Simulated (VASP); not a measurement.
Wanted: the native input for a VASP 6.6.1 run.

| Item | Value |
| --- | --- |
| Task | single point |
| Functional | PBE |
| Potentials or basis | VASP PAW PBE potentials, release 64 (K_sv, Cl, O) |
| Cutoff | 520 eV |
| k mesh | 6 × 6 × 4 |
| Occupations | gaussian, width 0.1 eV |
| Spin | no spin polarisation |
| Further INCAR settings | ALGO = Normal; EDIFF = 1e-06; NBANDS = 38 |

The structure of KClO2 lies in POSCAR:

```
KClO2
1.0
    3.0723000000     -3.1899000000      0.0000000000
    3.0723000000      3.1899000000      0.0000000000
    0.0000000000      0.0000000000      7.3755000000
K Cl O
2 2 4
Cartesian
    0.0000000000      0.0000000000      3.6877500000
    0.0000000000      0.0000000000      0.0000000000
    3.0723000000      0.2002619220      5.5316250000
    3.0723000000     -0.2002619220      1.8438750000
    4.3399309800     -1.1183789400      1.8438750000
    1.8046690200      1.1183789400      5.5316250000
    4.3399309800      1.1183789400      5.5316250000
    1.8046690200     -1.1183789400      1.8438750000
```

One way to write it, as run:

INCAR

```
SYSTEM = KClO2
PREC = Accurate
ENCUT = 520
EDIFF = 1E-6
ISMEAR = 0
SIGMA = 0.1
LREAL = .False.
LASPH = .True.
NELM = 100
ALGO = Normal
ISIF = 2
LWAVE = .False.
LCHARG = .False.
GGA = PE
NBANDS = 38
```

KPOINTS

```
Automatic mesh
0
Gamma
  6 6 4
  0 0 0
```

Potentials or basis: VASP PAW PBE potentials, release 64 (K_sv, Cl, O).

Command:

```console
$ cat potpaw_PBE.64/K_sv/POTCAR potpaw_PBE.64/Cl/POTCAR potpaw_PBE.64/O/POTCAR > POTCAR
$ mpirun -np 1 vasp_std > vasp.out
```

Results of the run:

```json
{
  "Pressure": "2.7 GPa",
  "Largest force": "0.648 eV/Å",
  "Band gap on the k mesh": "2.31 eV, indirect (least direct gap 3.03 eV)"
}
```

It took 86 s on 1 thread of Intel(R) Xeon(R) 6975P-C (Granite Rapids), with other jobs on the host, peak memory 0.34 GiB.
